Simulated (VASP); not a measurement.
# Sb2AsS2 (P1) in VASP: single point with r2SCAN

Aim: the single point of Sb2AsS2 with r2SCAN.

Program: VASP 6.6.1. These are calculated values, not measurements. Logs are shortened: lines on timing, memory, paths and dates and some standing lists are left out, and cuts for length are marked.

## 1. The cell of the first run

The typed cell holds 10 atoms: a = 3.967 Å, b = 5.902 Å, c = 11.586 Å, α = 94.93°, β = 79.79°, γ = 108.48°.

## 2. Single point, r2SCAN

File POSCAR:

```
Sb2AsS2
1.0
    0.0407093600      3.9666457900     -0.0126025100
    5.5778859200     -1.9280529000      0.0820572700
   -0.1879798000      2.0187994700    -11.4067823900
Sb As S
4 2 4
Direct
    0.0282310000      0.7171950000      0.8193680000
    0.1203590000      0.3052470000      0.1733430000
    0.8632990000      0.2169820000      0.5850670000
    0.0976120000      0.7733170000      0.4306170000
    0.4364990000      0.7958160000      0.9872740000
    0.6054880000      0.2412220000      0.0462000000
    0.2302620000      0.1960170000      0.7755490000
    0.6233810000      0.7710030000      0.2223810000
    0.6777160000      0.7952460000      0.5609020000
    0.4148980000      0.2358900000      0.4203540000
```

File INCAR.step1:

```
SYSTEM = Sb2AsS2
ALGO = Normal ; EDIFF = 1E-5
ENCUT = 550 ; GGA = PE
GGA_COMPAT = .FALSE. ; ISMEAR = 0
LASPH = .TRUE. ; LCHARG = .FALSE.
LREAL = .FALSE. ; LWAVE = .TRUE.
NBANDS = 38 ; NELM = 120
PREC = Accurate ; SIGMA = 0.0301
```

File INCAR.step2:

```
SYSTEM = Sb2AsS2
ALGO = Normal ; EDIFF = 1E-6
ENCUT = 550 ; GGA_COMPAT = .FALSE.
ISIF = 2 ; ISMEAR = 0
ISTART = 1 ; LASPH = .TRUE.
LCHARG = .FALSE. ; LMIXTAU = .TRUE.
LREAL = .FALSE. ; LWAVE = .FALSE.
METAGGA = R2SCAN ; NBANDS = 38
NELM = 120 ; PREC = Accurate
SIGMA = 0.0301
```

File KPOINTS:

```
Automatic mesh
0
Gamma
  5 3 2
  0 0.5 0.5
```

Potentials or basis: VASP PAW PBE potentials, release 64 (Sb, As, S).

On the command line:

```bash
cat potpaw_PBE.64/Sb/POTCAR potpaw_PBE.64/As/POTCAR potpaw_PBE.64/S/POTCAR > POTCAR
cp INCAR.step1 INCAR
mpirun -np 1 vasp_std > vasp.out
cp INCAR.step2 INCAR
mpirun -np 1 vasp_std > vasp.out
```

OUTCAR:

```text
SYSTEM = Sb2AsS2
   EDIFF = 1E-6
   ENCUT = 550
   ISIF = 2
   ISMEAR = 0
   ISTART = 1
   LASPH = .TRUE.
   LREAL = .FALSE.
   METAGGA = R2SCAN
   NELM = 120
   PREC = Accurate

 ion  position               nearest neighbor table
   1  0.028  0.717  0.819-   5 2.67   7 2.75   5 2.90
   2  0.120  0.305  0.173-   6 2.32   6 2.64   8 2.92   8 3.18
   3  0.863  0.217  0.585-   9 2.37  10 2.62  10 2.86   7 2.88   7 3.01   4 3.33   4 3.65
   4  0.098  0.773  0.431-   9 2.07  10 2.62   8 2.90   9 2.93   3 3.33   3 3.65
   5  0.436  0.796  0.987-   6 2.56   1 2.67   1 2.90
   6  0.605  0.241  0.046-   2 2.32   5 2.56   2 2.64
   7  0.230  0.196  0.776-   1 2.75   3 2.88   3 3.01
   8  0.623  0.771  0.222-   4 2.90   2 2.92   2 3.18
   9  0.678  0.795  0.561-   4 2.07   3 2.37   4 2.93
  10  0.415  0.236  0.420-   3 2.62   4 2.62   3 2.86

  LATTYP: Found a triclinic cell.
 ALAT       =     8.2518999503
 B/A-ratio  =     0.4807225882
 C/A-ratio  =     1.5199260121
 COS(alpha) =     0.0145134918
 COS(beta)  =     0.2937675279
 COS(gamma) =     0.7347143313

  Lattice vectors:

 A1 = (  -5.6593046400,  -6.0052386800,  -0.0568522500)
 A2 = (  -0.0407093600,  -3.9666457900,   0.0126025100)
 A3 = (  -5.3899061200,  -0.0907465700,  11.3247251200)

Analysis of symmetry for initial positions (statically):
=====================================================================
 Subroutine PRICEL returns:
 Original cell was already a primitive cell.

 Routine SETGRP: Setting up the symmetry group for a
 triclinic supercell.

 Subroutine GETGRP returns: Found  1 space group operations
 (whereof  1 operations were pure point group operations)
 out of a pool of  2 trial point group operations.

The static configuration has the point symmetry C_1 .

Analysis of symmetry for dynamics (positions and initial velocities):
=====================================================================
 Subroutine PRICEL returns:
 Original cell was already a primitive cell.

 Routine SETGRP: Setting up the symmetry group for a
 triclinic supercell.

 Subroutine GETGRP returns: Found  1 space group operations
 (whereof  1 operations were pure point group operations)
 out of a pool of  2 trial point group operations.

The dynamic configuration has the point symmetry C_1 .

 Subroutine INISYM returns: Found  1 space group operations
 (whereof  1 operations are pure point group operations),
 and found     1 'primitive' translations

----------------------------------------------------------------------------------------

                                     Primitive cell

  volume of cell :     253.0708

  direct lattice vectors                    reciprocal lattice vectors
     0.040709360  3.966645790 -0.012602510     0.086249478  0.251353815  0.043063834
     5.577885920 -1.928052900  0.082057270     0.178690023 -0.001844274 -0.003271153
    -0.187979800  2.018799470-11.406782390     0.001190156 -0.000290969 -0.087738251

  length of vectors
     3.966874702  5.902281992 11.585576041     0.269206624  0.178729478  0.087746805

  position of ions in fractional coordinates (direct lattice)
     0.028231000  0.717195000  0.819368000
     0.120359000  0.305247000  0.173343000
     0.863299000  0.216982000  0.585067000
     0.097612000  0.773317000  0.430617000
     0.436499000  0.795816000  0.987274000
     0.605488000  0.241222000  0.046200000
     0.230262000  0.196017000  0.775549000
     0.623381000  0.771003000  0.222381000
     0.677716000  0.795246000  0.560902000
     0.414898000  0.235890000  0.420354000

  ion indices of the primitive-cell ions
   primitive index   ion index
                 1           1
                 2           2
                 3           3
                 4           4
                 5           5
                 6           6
                 7           7
                 8           8
                 9           9
                10          10

----------------------------------------------------------------------------------------

 KPOINTS: Automatic mesh

Automatic generation of k-mesh.
 Grid dimensions read from file:
 generate k-points for:    5    3    2

 Generating k-lattice:

  Cartesian coordinates                     Fractional coordinates (reciprocal lattice)
     0.017249896  0.050270763  0.008612767     0.200000000 -0.000000000  0.000000000
     0.059563341 -0.000614758 -0.001090384    -0.000000000  0.333333333  0.000000000
     0.000595078 -0.000145485 -0.043869125     0.000000000  0.000000000  0.500000000

  Length of vectors
     0.053841325  0.059576493  0.043873403

  Shift w.r.t. Gamma in fractional coordinates (k-lattice)
     0.000000000  0.500000000  0.500000000

 Subroutine IBZKPT returns following result:
 ===========================================

 Found     15 irreducible k-points:

 Following reciprocal coordinates:
            Coordinates               Weight
  0.000000  0.166667  0.250000      2.000000
  0.200000  0.166667  0.250000      2.000000
  0.400000  0.166667  0.250000      2.000000
 -0.400000  0.166667  0.250000      2.000000
 -0.200000  0.166667  0.250000      2.000000
  0.000000  0.500000  0.250000      2.000000
  0.200000  0.500000  0.250000      2.000000
  0.400000  0.500000  0.250000      2.000000
 -0.400000  0.500000  0.250000      2.000000
 -0.200000  0.500000  0.250000      2.000000
 -0.000000 -0.166667  0.250000      2.000000
  0.200000 -0.166667  0.250000      2.000000
  0.400000 -0.166667  0.250000      2.000000
 -0.400000 -0.166667  0.250000      2.000000
 -0.200000 -0.166667  0.250000      2.000000
   k-points           NKPTS =     15   k-points in BZ     NKDIM =     15   number of bands    NBANDS=     38
   number of dos      NEDOS =    301   number of ions     NIONS =     10
   total plane-waves  NPLWV = 129600
   dimension x,y,z NGX =    30 NGY =   48 NGZ =   90
   dimension x,y,z NGXF=    60 NGYF=   96 NGZF=  180
   ions per type =               4   2   4
   NGX,Y,Z   is equivalent  to a cutoff of  12.57, 13.52, 12.91 a.u.
   NGXF,Y,Z  is equivalent  to a cutoff of  25.15, 27.04, 25.83 a.u.
 SYSTEM =  Sb2AsS2
   PREC   = accura    normal or accurate (medium, high low for compatibility)
   ISTART =      1    job   : 0-new  1-cont  2-samecut
   ICHARG =      0    charge: 1-file 2-atom 10-const
   ISPIN  =      1    spin polarized calculation?
   LNONCOLLINEAR =      F non collinear calculations
   LSORBIT =      F    spin-orbit coupling
   LASPH  =      T    aspherical Exc in radial PAW
   ENCUT  =  550.0 eV  40.42 Ry    6.36 a.u.   7.59 11.29 22.15*2*pi/ulx,y,z
   NELM   =    120;   NELMIN=  2; NELMDL=  0     # of ELM steps
   EDIFF  = 0.1E-05   stopping-criterion for ELM
   LREAL  =      F    real-space projection
   EDIFFG = 0.1E-04   stopping-criterion for IOM
   NSW    =      0    number of steps for IOM
   IBRION =     -1    ionic relax: 0-MD 1-quasi-New 2-CG
   NFREE  =      0    steps in history (QN), initial steepest desc. (CG)
   ISIF   =      2    stress and relaxation
   ISYM   =      2    0-nonsym 1-usesym 2-fastsym
   POTIM  = 0.5000    time-step for ionic-motion
   TEBEG  =    0.0;   TEEND  =   0.0 temperature during run
   PSTRESS=    0.0 pullay stress
   NELECT =      54.0000    total number of electrons
   NUPDOWN=      -1.0000    fix difference up-down
   EMIN   =  10.00;   EMAX   =-10.00  energy-range for DOS
   EFERMI =   0.00;   METHOD = LEGACY
   ISMEAR =     0;   SIGMA  =   0.03  broadening in eV -4-tet -1-fermi 0-gaus
   EFERMI_NEDOS =   21; number of points for ismear=-14 and -15
   IALGO  =     38    algorithm
   IMIX   =      4    mixing-type and parameters
     AMIX     =   0.40;   BMIX     =  1.00
     AMIX_MAG =   1.60;   BMIX_MAG =  1.00
  volume/ion in A,a.u.               =      25.31       170.78
  Fermi-wavevector in a.u.,A,eV,Ry     =   0.978270  1.848662 13.020942  0.957012
  Thomas-Fermi vector in A             =   2.109032
   LORBIT       =      0    0 simple, 1 ext, 2 COOP (PROOUT), +10 PAW based schemes
   METAGGA = R2SCAN    functional components
   LHFCALC =     F    Hartree Fock is set to
   AEXX    =    0.0000 exact exchange contribution
   IVDW    =     0    specifies the selected vdW correction
   LEPSILON=     F    determine dielectric tensor
   LRPA    =     F    only Hartree local field effects (RPA)
 non-spin polarized calculation
 Gauss-broadening in eV      SIGMA  =   0.03
  energy-cutoff  :      550.00
  volume of cell :      253.07
 maximum number of plane-waves:      7432
 NGX is ok and might be reduce to    30
   NGX = 15   NGY = 23   NGZ = 45

 number of electron      53.9999999 magnetization

 Free energy of the ion-electron system (eV)
  ---------------------------------------------------
  ext. energy  EPLUGINS =         0.00000000
  ---------------------------------------------------
  free energy    TOTEN  =      -161.30576220 eV

  energy without entropy =     -161.30403598  energy(sigma->0) =     -161.30489909

 E-fermi :   5.2314     XC(G=0):  -9.8814

 val. band max:        5.2084004203   @ k =   0.0000   0.5000   0.2500
 cond. band min:       5.2497631504   @ k =  -0.0000  -0.1667   0.2500
 fundamental gap:      0.0413627302
 Fermi energy:         5.2314071792

 k-point     1 :       0.0000    0.1667    0.2500
  band No.  band energies     occupation
      1     -11.5744      2.00000
      2      -8.7341      2.00000
      3      -8.4527      2.00000
      4      -7.7446      2.00000
      5      -6.8442      2.00000
      6      -6.2023      2.00000
[... 30 lines left out ...]
     37       9.2640      0.00000
     38       9.7193      0.00000

 k-point     2 :       0.2000    0.1667    0.2500
  band No.  band energies     occupation
      1     -11.3452      2.00000
      2      -8.5893      2.00000
      3      -8.1759      2.00000
      4      -7.5607      2.00000
      5      -6.8183      2.00000
      6      -6.0446      2.00000
[... 525 lines left out ...]
 k-point    15 :      -0.2000   -0.1667    0.2500
  band No.  band energies     occupation
      1     -11.3451      2.00000
      2      -8.5841      2.00000
      3      -8.1980      2.00000
      4      -7.5381      2.00000
      5      -6.7958      2.00000
      6      -6.0908      2.00000
[... 30 lines left out ...]
     37       9.1539      0.00000
     38       9.3574      0.00000

------------------------ aborting loop because EDIFF is reached ----------------------------------------

  FORCE on cell =-STRESS in cart. coord.  units (eV):
  Direction    XX          YY          ZZ          XY          YZ          ZX
  --------------------------------------------------------------------------------------
  -------------------------------------------------------------------------------------
  Total       -4.5091886     13.9651471     12.0725522     -2.9540762     13.7596902     -2.2238892
  in kB      -28.5474277     88.4125863     76.4306709    -18.7020957     87.1118496    -14.0793216
  external PRESSURE =      45.4319432 kB  Pullay stress =       0.0000000 kB

 VOLUME and BASIS-vectors are now :
 -----------------------------------------------------------------------------
  energy-cutoff  :      550.00
  volume of cell :      253.07
      direct lattice vectors                 reciprocal lattice vectors
     0.040709360  3.966645790 -0.012602510     0.086249478  0.251353815  0.043063834
     5.577885920 -1.928052900  0.082057270     0.178690023 -0.001844274 -0.003271153
    -0.187979800  2.018799470-11.406782390     0.001190156 -0.000290969 -0.087738251

 POSITION                                       TOTAL-FORCE (eV/Angst)
 -----------------------------------------------------------------------------------
      3.84756      0.38333     -9.28786         1.527786     -0.926396     -0.680645
      1.67495      0.23883     -1.95375         0.309338     -2.449586     -3.577853
      1.13546      4.18718     -6.66681         2.245062     -0.230774     -1.634345
      4.23650     -0.23447     -4.84973        -0.572654      5.708802      7.659285
      4.27115      2.19017    -11.20182        -0.022636      0.520550      0.207554
      1.36147      2.02994     -0.51483        -0.946163      2.448311      3.985791
      0.95695      2.10111     -8.83334        -1.118975     -0.046490      0.980265
      4.28414      1.43514     -2.48124         0.263549      1.070182     -0.301401
      4.35794      2.28733     -6.34137        -0.584484     -6.169572     -6.565564
      1.25364      2.03956     -4.78076        -1.100824      0.074973     -0.073086
 -----------------------------------------------------------------------------------
    total drift:                                0.000602      0.000543      0.000493

  FREE ENERGIE OF THE ION-ELECTRON SYSTEM (eV)
  ---------------------------------------------------
  free  energy   TOTEN  =      -161.3057622010 eV

  energy  without entropy=     -161.3040359813  energy(sigma->0) =     -161.30489909
```

It took 16 min on 1 thread of Oxide Virtual Turin-like, shared host; peak memory 0.4 GiB.

Results:

* Free energy: -161.3058 eV
* Pressure: 4.5 GPa
* Largest force: 9.570 eV/Å
* Band gap on the k mesh: zero (bands 27 and 28 overlap by 0.04 eV)

Forces in eV/Å, atoms in the order of the input:
```
Sb   1.528 -0.926 -0.681
Sb   0.309 -2.450 -3.578
Sb   2.245 -0.231 -1.634
Sb  -0.573  5.709  7.659
As  -0.023  0.521  0.208
As  -0.946  2.448  3.986
S   -1.119 -0.046  0.980
S    0.264  1.070 -0.301
S   -0.584 -6.170 -6.566
S   -1.101  0.075 -0.073
```

Levels at points of the mesh, in eV from the Fermi level:
| k point | band 23 | band 24 | band 25 | band 26 | band 27 | band 28 | band 29 | band 30 | band 31 | band 32 |
| --- | --- | --- | --- | --- | --- | --- | --- | --- | --- | --- |
| (0.00, 0.17, 0.25) | -1.38 | -0.94 | -0.76 | -0.42 | -0.03 | 0.64 | 1.20 | 1.42 | 1.89 | 2.21 |

Caveat: the k points lie up to 0.37 Å⁻¹ apart; the PAW data sets were made with another functional, which shifts forces and pressure a little; spin-orbit coupling is left out, which moves the levels of the heavy elements.

The gap in the log of VASP goes by the Fermi energy; the results here count the filled bands.